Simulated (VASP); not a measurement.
# BW (P1) in VASP: single point with PBE

Aim: the single point of BW with PBE.

Program: VASP 6.6.1. These are calculated values, not measurements. Logs are shortened: lines on timing, memory, paths and dates and some standing lists are left out, and cuts for length are marked.

### 1 The cell of the first run

The typed cell holds 8 atoms: a = 3.083 Å, b = 3.044 Å, c = 8.615 Å, α = 80.27°, β = 80.10°, γ = 90.87°.

### 2 Single point, PBE

Contents of INCAR:

```
SYSTEM = BW
PREC     = Accurate       ! precision mode
ENCUT    = 420            ! plane-wave cutoff, eV
EDIFF    = 1E-6           ! SCF threshold, eV
ISMEAR   = 0              ! smearing method
SIGMA    = 0.1            ! smearing width, eV
LREAL    = .False.        ! projectors in reciprocal space
LASPH    = .True.         ! aspherical terms in the spheres
NELM     = 120            ! most SCF steps
ALGO     = Normal         ! electronic algorithm
ISIF     = 2              ! what is computed and relaxed
LWAVE    = .False.        ! write WAVECAR
LCHARG   = .False.        ! write CHGCAR
GGA      = PE             ! functional
NBANDS   = 44             ! bands
GGA_COMPAT= .False.
```

Contents of KPOINTS:

```
regular mesh
0
Gamma
  5 5 2
  0 0 0
```

Contents of POSCAR:

```
BW
1.0
   -0.0231950000      3.0826470000      0.0067940000
    3.0438460000     -0.0231950000      0.0078260000
    1.4890590000      1.5112630000     -8.3495110000
W B
4 4
Direct
    0.1567217080      0.1755077140      0.6101824754
    0.9040513902      0.4475104584      0.1220566500
    0.5003133728      0.0296336651      0.8864339531
    0.7966297077      0.7651336368      0.4036313310
    0.3544521852      0.3989761372      0.2951579482
    0.1213141070      0.5620892340      0.7902304840
    0.3680583929      0.9484718098      0.1949969680
    0.6540698274      0.6535808076      0.6923794308
```

Potentials or basis: VASP PAW PBE potentials, release 64 (W_sv, B).

Launch:

```sh
cat potpaw_PBE.64/W_sv/POTCAR potpaw_PBE.64/B/POTCAR > POTCAR
mpirun -np 1 vasp_std > vasp.out
```

OUTCAR:

```text
SYSTEM = BW
   PREC = Accurate
   ENCUT = 420
   EDIFF = 1E-6
   ISMEAR = 0
   LREAL = .False.
   LASPH = .True.
   NELM = 120
   ISIF = 2
   GGA = PE

 ion  position               nearest neighbor table
   1  0.157  0.176  0.610-   6 2.09   8 2.14   6 2.20   8 2.25   8 2.33   8 2.37   5 2.64   4 2.70
                             4 2.71   3 2.74   4 2.81   3 2.81   4 2.87
   2  0.904  0.448  0.122-   5 2.04   7 2.16   7 2.19   5 2.19   7 2.31   7 2.34   4 2.73   6 2.78
                             3 2.84   4 2.88   3 2.92   3 2.96   3 3.00
   3  0.500  0.030  0.886-   6 2.15   8 2.17   6 2.18   8 2.29   6 2.43   6 2.51   7 2.59   1 2.74
                             1 2.81   2 2.84   2 2.92   2 2.96   2 3.00
   4  0.797  0.765  0.404-   5 2.17   5 2.22   7 2.28   7 2.41   8 2.41   5 2.51   5 2.52   1 2.70
                             1 2.71   2 2.73   1 2.81   1 2.87   2 2.88
   5  0.354  0.399  0.295-   7 1.74   7 1.74   2 2.04   4 2.17   2 2.19   4 2.22   4 2.51   4 2.52
                             1 2.64
   6  0.121  0.562  0.790-   8 1.71   8 1.79   1 2.09   3 2.15   3 2.18   1 2.20   3 2.43   3 2.51
                             2 2.78
   7  0.368  0.948  0.195-   5 1.74   5 1.74   2 2.16   2 2.19   4 2.28   2 2.31   2 2.34   4 2.41
                             3 2.59
   8  0.654  0.654  0.692-   6 1.71   6 1.79   1 2.14   3 2.17   1 2.25   3 2.29   1 2.33   1 2.37
                             4 2.41

  LATTYP: Found a triclinic cell.
 ALAT       =     3.0827417493
 B/A-ratio  =     1.4159388407
 C/A-ratio  =     2.7945398102
 COS(alpha) =     0.0035995462
 COS(beta)  =     0.1719835229
 COS(gamma) =     0.7168018160

  Lattice vectors:

 A1 = (   0.0231950000,  -3.0826470000,  -0.0067940000)
 A2 = (   3.0670410000,  -3.1058420000,   0.0010320000)
 A3 = (  -1.4890590000,  -1.5112630000,   8.3495110000)

Analysis of symmetry for initial positions (statically):
=====================================================================
 Subroutine PRICEL returns:
 Original cell was already a primitive cell.

 Routine SETGRP: Setting up the symmetry group for a
 triclinic supercell.

 Subroutine GETGRP returns: Found  1 space group operations
 (whereof  1 operations were pure point group operations)
 out of a pool of  2 trial point group operations.

The static configuration has the point symmetry C_1 .

Analysis of symmetry for dynamics (positions and initial velocities):
=====================================================================
 Subroutine PRICEL returns:
 Original cell was already a primitive cell.

 Routine SETGRP: Setting up the symmetry group for a
 triclinic supercell.

 Subroutine GETGRP returns: Found  1 space group operations
 (whereof  1 operations were pure point group operations)
 out of a pool of  2 trial point group operations.

The dynamic configuration has the point symmetry C_1 .

 Subroutine INISYM returns: Found  1 space group operations
 (whereof  1 operations are pure point group operations),
 and found     1 'primitive' translations

----------------------------------------------------------------------------------------

                                     Primitive cell

  volume of cell :      78.4075

  direct lattice vectors                    reciprocal lattice vectors
    -0.023195000  3.082647000  0.006794000     0.002319163  0.324283710  0.059109012
     3.043846000 -0.023195000  0.007826000     0.328397902  0.002340978  0.058990483
     1.489059000  1.511263000 -8.349511000     0.000309695  0.000266064 -0.119664104

  length of vectors
     3.082741749  3.043944435  8.614844543     0.329634917  0.333662313  0.119664801

  position of ions in fractional coordinates (direct lattice)
     0.156721708  0.175507714  0.610182475
     0.904051390  0.447510458  0.122056650
     0.500313373  0.029633665  0.886433953
     0.796629708  0.765133637  0.403631331
     0.354452185  0.398976137  0.295157948
     0.121314107  0.562089234  0.790230484
     0.368058393  0.948471810  0.194996968
     0.654069827  0.653580808  0.692379431

  ion indices of the primitive-cell ions
   primitive index   ion index
                 1           1
                 2           2
                 3           3
                 4           4
                 5           5
                 6           6
                 7           7
                 8           8

----------------------------------------------------------------------------------------

 KPOINTS: regular mesh

Automatic generation of k-mesh.
 Grid dimensions read from file:
 generate k-points for:    5    5    2

 Generating k-lattice:

  Cartesian coordinates                     Fractional coordinates (reciprocal lattice)
     0.000463833  0.064856742  0.011821802     0.200000000  0.000000000 -0.000000000
     0.065679580  0.000468196  0.011798097     0.000000000  0.200000000 -0.000000000
     0.000154847  0.000133032 -0.059832052     0.000000000 -0.000000000  0.500000000

  Length of vectors
     0.065926983  0.066732463  0.059832400

  Shift w.r.t. Gamma in fractional coordinates (k-lattice)
     0.000000000  0.000000000  0.000000000

 Subroutine IBZKPT returns following result:
 ===========================================

 Found     26 irreducible k-points:

 Following reciprocal coordinates:
            Coordinates               Weight
  0.000000  0.000000  0.000000      1.000000
  0.200000 -0.000000  0.000000      2.000000
  0.400000 -0.000000  0.000000      2.000000
  0.000000  0.200000 -0.000000      2.000000
  0.200000  0.200000 -0.000000      2.000000
  0.400000  0.200000  0.000000      2.000000
[... 16 lines left out ...]
  0.200000  0.400000  0.500000      2.000000
  0.400000  0.400000  0.500000      2.000000
 [... further k-points ...]
   k-points           NKPTS =     26   k-points in BZ     NKDIM =     26   number of bands    NBANDS=     44
   number of dos      NEDOS =    301   number of ions     NIONS =      8
   total plane-waves  NPLWV =  28800
   dimension x,y,z NGX =    24 NGY =   20 NGZ =   60
   dimension x,y,z NGXF=    48 NGYF=   40 NGZF=  120
   ions per type =               4   4
   NGX,Y,Z   is equivalent  to a cutoff of  12.94, 10.92, 11.58 a.u.
   NGXF,Y,Z  is equivalent  to a cutoff of  25.89, 21.85, 23.16 a.u.
 SYSTEM =  BW
   PREC   = accura    normal or accurate (medium, high low for compatibility)
   ISTART =      0    job   : 0-new  1-cont  2-samecut
   ICHARG =      2    charge: 1-file 2-atom 10-const
   ISPIN  =      1    spin polarized calculation?
   LNONCOLLINEAR =      F non collinear calculations
   LSORBIT =      F    spin-orbit coupling
   LASPH  =      T    aspherical Exc in radial PAW
   ENCUT  =  420.0 eV  30.87 Ry    5.56 a.u.   5.15  5.09 14.40*2*pi/ulx,y,z
   NELM   =    120;   NELMIN=  2; NELMDL= -5     # of ELM steps
   EDIFF  = 0.1E-05   stopping-criterion for ELM
   LREAL  =      F    real-space projection
   EDIFFG = 0.1E-04   stopping-criterion for IOM
   NSW    =      0    number of steps for IOM
   IBRION =     -1    ionic relax: 0-MD 1-quasi-New 2-CG
   NFREE  =      0    steps in history (QN), initial steepest desc. (CG)
   ISIF   =      2    stress and relaxation
   ISYM   =      2    0-nonsym 1-usesym 2-fastsym
   POTIM  = 0.5000    time-step for ionic-motion
   TEBEG  =    0.0;   TEEND  =   0.0 temperature during run
   PSTRESS=    0.0 pullay stress
   NELECT =      68.0000    total number of electrons
   NUPDOWN=      -1.0000    fix difference up-down
   EMIN   =  10.00;   EMAX   =-10.00  energy-range for DOS
   EFERMI =   0.00;   METHOD = LEGACY
   ISMEAR =     0;   SIGMA  =   0.10  broadening in eV -4-tet -1-fermi 0-gaus
   EFERMI_NEDOS =   21; number of points for ismear=-14 and -15
   IALGO  =     38    algorithm
   IMIX   =      4    mixing-type and parameters
     AMIX     =   0.40;   BMIX     =  1.00
     AMIX_MAG =   1.60;   BMIX_MAG =  1.00
  volume/ion in A,a.u.               =       9.80        66.14
  Fermi-wavevector in a.u.,A,eV,Ry     =   1.561200  2.950240 33.162103  2.437346
  Thomas-Fermi vector in A             =   2.664300
   LORBIT       =      0    0 simple, 1 ext, 2 COOP (PROOUT), +10 PAW based schemes
   GGA     = PE    functional components
   LHFCALC =     F    Hartree Fock is set to
   AEXX    =    0.0000 exact exchange contribution
   IVDW    =     0    specifies the selected vdW correction
   LEPSILON=     F    determine dielectric tensor
   LRPA    =     F    only Hartree local field effects (RPA)
 non-spin polarized calculation
 Gauss-broadening in eV      SIGMA  =   0.10
  energy-cutoff  :      420.00
  volume of cell :       78.41
 maximum number of plane-waves:      1544
 NGX is ok and might be reduce to    24
   NGX = 11   NGY = 11   NGZ = 29

 number of electron      67.9999998 magnetization

 Free energy of the ion-electron system (eV)
  ---------------------------------------------------
  ext. energy  EPLUGINS =         0.00000000
  ---------------------------------------------------
  free energy    TOTEN  =       -79.27398925 eV

  energy without entropy =      -79.26235942  energy(sigma->0) =      -79.26817434

 E-fermi :  12.8007     XC(G=0): -13.9716

 val. band max:       12.7122756429   @ k =  -0.2000   0.2000   0.5000
 cond. band min:      12.8186712011   @ k =   0.2000   0.4000   0.5000
 fundamental gap:      0.1063955582
 Fermi energy:        12.8007024327

 k-point     1 :       0.0000    0.0000    0.0000
  band No.  band energies     occupation
      1     -61.7305      2.00000
      2     -61.6223      2.00000
      3     -61.5836      2.00000
      4     -61.5308      2.00000
      5     -26.5737      2.00000
      6     -26.1468      2.00000
[... 36 lines left out ...]
     43      17.0601      0.00000
     44      17.4071      0.00000

 k-point     2 :       0.2000   -0.0000    0.0000
  band No.  band energies     occupation
      1     -61.7172      2.00000
      2     -61.6195      2.00000
      3     -61.5789      2.00000
      4     -61.5323      2.00000
      5     -26.5348      2.00000
      6     -26.3402      2.00000
[... 36 lines left out ...]
     43      16.3989      0.00000
     44      17.6637      0.00000

 k-point     3 :       0.4000   -0.0000    0.0000
  band No.  band energies     occupation
      1     -61.6928      2.00000
      2     -61.6179      2.00000
      3     -61.5702      2.00000
      4     -61.5360      2.00000
      5     -26.5831      2.00000
      6     -26.4843      2.00000
[... 36 lines left out ...]
     43      16.2335      0.00000
     44      16.7991      0.00000

 k-point     4 :       0.0000    0.2000   -0.0000
  band No.  band energies     occupation
      1     -61.7165      2.00000
      2     -61.6159      2.00000
      3     -61.5819      2.00000
      4     -61.5303      2.00000
      5     -26.5263      2.00000
      6     -26.3696      2.00000
[... 882 lines left out ...]
     43      16.0856      0.00000
     44      16.5616      0.00000

 k-point    23 :       0.2000    0.4000    0.5000
  band No.  band energies     occupation
      1     -61.6835      2.00000
      2     -61.6004      2.00000
      3     -61.5780      2.00000
      4     -61.5266      2.00000
      5     -26.5568      2.00000
      6     -26.4615      2.00000
[... 36 lines left out ...]
     43      17.3010      0.00000
     44      17.8222      0.00000

 k-point    24 :       0.4000    0.4000    0.5000
  band No.  band energies     occupation
      1     -61.6715      2.00000
      2     -61.5933      2.00000
      3     -61.5699      2.00000
      4     -61.5229      2.00000
      5     -26.5255      2.00000
      6     -26.4746      2.00000
[... 36 lines left out ...]
     43      18.0232      0.00000
     44      18.6115      0.00000

 [... further k-points ...]

------------------------ aborting loop because EDIFF is reached ----------------------------------------

  FORCE on cell =-STRESS in cart. coord.  units (eV):
  Direction    XX          YY          ZZ          XY          YZ          ZX
  --------------------------------------------------------------------------------------
  -------------------------------------------------------------------------------------
  Total       18.8044452     16.6745954     22.7571745      2.0276446      0.1022140     -1.8689062
  in kB      384.2496068    340.7283038    465.0195874     41.4328442      2.0886381    -38.1891868
  external PRESSURE =     396.6658327 kB  Pullay stress =       0.0000000 kB

 VOLUME and BASIS-vectors are now :
 -----------------------------------------------------------------------------
  energy-cutoff  :      420.00
  volume of cell :       78.41
      direct lattice vectors                 reciprocal lattice vectors
    -0.023195000  3.082647000  0.006794000     0.002319163  0.324283710  0.059109012
     3.043846000 -0.023195000  0.007826000     0.328397902  0.002340978  0.058990483
     1.489059000  1.511263000 -8.349511000     0.000309695  0.000266064 -0.119664104

 POSITION                                       TOTAL-FORCE (eV/Angst)
 -----------------------------------------------------------------------------------
      1.43918      1.40119     -5.09229        -0.226946      1.914155      2.764622
      1.52293      2.96095     -1.00947         0.534853      1.228464      4.445971
      1.39855      2.88124     -7.39766         0.818360      2.227501     -2.769074
      2.91150      3.04797     -3.35872         2.141068     -0.963235      0.169834
      1.64571      1.52946     -2.45889        -1.492972     -1.684557     -3.170557
      2.88480      1.55518     -6.59282         1.184866     -2.406349     -2.890320
      3.16883      1.40729     -1.61821        -1.635180      0.292776      0.540235
      3.00522      3.04747     -5.77147        -1.324050     -0.608753      0.909290
 -----------------------------------------------------------------------------------
    total drift:                               -0.000012      0.000044      0.000129

  FREE ENERGIE OF THE ION-ELECTRON SYSTEM (eV)
  ---------------------------------------------------
  free  energy   TOTEN  =       -79.2739892539 eV

  energy  without entropy=      -79.2623594197  energy(sigma->0) =      -79.26817434
```

It took 56 s on 1 thread of Intel Xeon (Emerald Rapids), shared host; peak memory 0.2 GiB.

What came out:

| Item | Value |
| --- | --- |
| Free energy | -79.2740 eV |
| Pressure | 39.7 GPa |
| Largest force | 4.643 eV/Å |
| Band gap on the k mesh | zero (bands 34 and 35 overlap by 2.49 eV) |

Forces in eV/Å, atoms in the order of the input:
```
W   -0.227  1.914  2.765
W    0.535  1.228  4.446
W    0.818  2.228 -2.769
W    2.141 -0.963  0.170
B   -1.493 -1.685 -3.171
B    1.185 -2.406 -2.890
B   -1.635  0.293  0.540
B   -1.324 -0.609  0.909
```

Caveat: the k points lie up to 0.42 Å⁻¹ apart, too coarse for converged energies and pressures of a metal; spin-orbit coupling is left out, which moves the levels of the heavy elements; forces of over 1 eV/Å act on the atoms, so gaps and moduli don't describe the material at rest.

The gap in the log of VASP goes by the Fermi energy; the results here count the filled bands.